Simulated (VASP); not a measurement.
Computed with PBE GGA, VASP's PBE PAW potentials (set 64) (plane waves; VASP).

VASP input:

INCAR:
```
ISIF = 2   # forces and stress, cell fixed
LREAL = Auto   # projection in real space or not
LWAVE = .FALSE.
LMAXMIX = 4   # l cut-off of mixed one-centre charges
NELM = 100   # most electronic steps
SIGMA = 0.05
EDIFF = 1E-6
LCHARG = .FALSE.
ENCUT = 400   # plane-wave cut-off (eV)
SYSTEM = Sn
ISMEAR = 0   # Gaussian
LASPH = .TRUE.   # aspherical one-centre terms
ALGO = Normal   # blocked Davidson
PREC = Accurate
GGA = PE   # PBE
```

File KPOINTS:
```
Automatic mesh
0
Gamma
6 6 6
0 0 0
```

**POSCAR**
```
Sn
1
    0.0000000000     3.3093900000     3.3093900000
    3.3093900000     0.0000000000     3.3093900000
    3.3093900000     3.3093900000     0.0000000000
Sn
2
Direct
  0.0000000000   0.0000000000   0.0000000000
  0.2500000000   0.2500000000   0.2500000000
```

POTCAR, in this order: Sn_d (PBE.64 set). Program: vasp_std.

What VASP printed:

File OUTCAR:
```
 ion  position               nearest neighbor table
   1  0.000  0.000  0.000-   2 2.87   2 2.87   2 2.87   2 2.87
   2  0.250  0.250  0.250-   1 2.87   1 2.87   1 2.87   1 2.87
  LATTYP: Found a face centered cubic cell.
 ALAT       =     6.6187800000
 Subroutine PRICEL returns:
 Original cell was already a primitive cell.
 Subroutine GETGRP returns: Found 48 space group operations
The static configuration has the point symmetry T_d .
 The point group associated with its full space group is O_h .
The dynamic configuration has the point symmetry T_d .
 Subroutine INISYM returns: Found 48 space group operations
 Subroutine IBZKPT returns following result:
 Found     16 irreducible k-points:

 Following reciprocal coordinates:
            Coordinates               Weight
  0.000000  0.000000  0.000000      1.000000
  0.166667  0.000000  0.000000      8.000000
  0.333333  0.000000  0.000000      8.000000
  0.500000  0.000000  0.000000      4.000000
  0.166667  0.166667  0.000000      6.000000
  0.333333  0.166667  0.000000     24.000000
  0.500000  0.166667  0.000000     24.000000
 -0.333333  0.166667  0.000000     24.000000
...
```

File OSZICAR:
```
       N       E                     dE             d eps       ncg     rms          rms(c)
DAV:   1     0.197187086319E+03    0.19719E+03   -0.13123E+04   576   0.185E+03
DAV:   2     0.115546497188E+02   -0.18563E+03   -0.18360E+03   576   0.409E+02
DAV:   3    -0.708751548371E+01   -0.18642E+02   -0.18388E+02   636   0.140E+02
DAV:   4    -0.768286485524E+01   -0.59535E+00   -0.59503E+00   646   0.278E+01
DAV:   5    -0.770638510919E+01   -0.23520E-01   -0.23520E-01   788   0.507E+00    0.299E+00
DAV:   6    -0.767234105671E+01    0.34044E-01   -0.27700E-02   686   0.235E+00    0.176E+00
DAV:   7    -0.765597703965E+01    0.16364E-01   -0.46609E-02   620   0.247E+00    0.168E-01
DAV:   8    -0.765779717469E+01   -0.18201E-02   -0.53081E-03   616   0.935E-01    0.592E-02
DAV:   9    -0.765825882281E+01   -0.46165E-03   -0.68233E-04   672   0.164E-01    0.154E-02
DAV:  10    -0.765827188419E+01   -0.13061E-04   -0.34975E-05   660   0.575E-02    0.602E-03
DAV:  11    -0.765827690513E+01   -0.50209E-05   -0.91160E-06   462   0.188E-02    0.168E-03
DAV:  12    -0.765827701872E+01   -0.11359E-06   -0.28545E-07   396   0.644E-03
   1 F= -.76582770E+01 E0= -.76580158E+01  d E =-.522413E-03
```

**OUTCAR**
```
------------------------ aborting loop because EDIFF is reached ----------------------------------------
  FORCE on cell =-STRESS in cart. coord.  units (eV):
  Direction    XX          YY          ZZ          XY          YZ          ZX
  --------------------------------------------------------------------------------------
  Total        0.2671781      0.2671781      0.2671781      0.0000000     -0.0000000     -0.0000000
  in kB        5.9052404      5.9052404      5.9052404      0.0000000     -0.0000000     -0.0000000
  external PRESSURE =       5.9052404 kB  Pullay stress =       0.0000000 kB
  volume of cell :       72.49
      direct lattice vectors                 reciprocal lattice vectors
     0.000000000  3.309390000  3.309390000    -0.151085245  0.151085245  0.151085245
     3.309390000  0.000000000  3.309390000     0.151085245 -0.151085245  0.151085245
     3.309390000  3.309390000  0.000000000     0.151085245  0.151085245 -0.151085245
 POSITION                                       TOTAL-FORCE (eV/Angst)
 -----------------------------------------------------------------------------------
      0.00000      0.00000      0.00000         0.000000      0.000000      0.000000
      1.65470      1.65470      1.65470        -0.000000     -0.000000     -0.000000
 -----------------------------------------------------------------------------------
    total drift:                               -0.000000      0.000000      0.000000
  FREE ENERGIE OF THE ION-ELECTRON SYSTEM (eV)
  ---------------------------------------------------
  free  energy   TOTEN  =        -7.6582770187 eV

  energy  without entropy=       -7.6577546056  energy(sigma->0) =       -7.65801581
```
(Selected blocks of OUTCAR.)

The compound is Sn in the diamond structure, grey tin, stable below 13 °C. The cell was not relaxed at this level. The run is one of a series of settings (LREAL = Auto against the base run), some of them coarse on purpose.
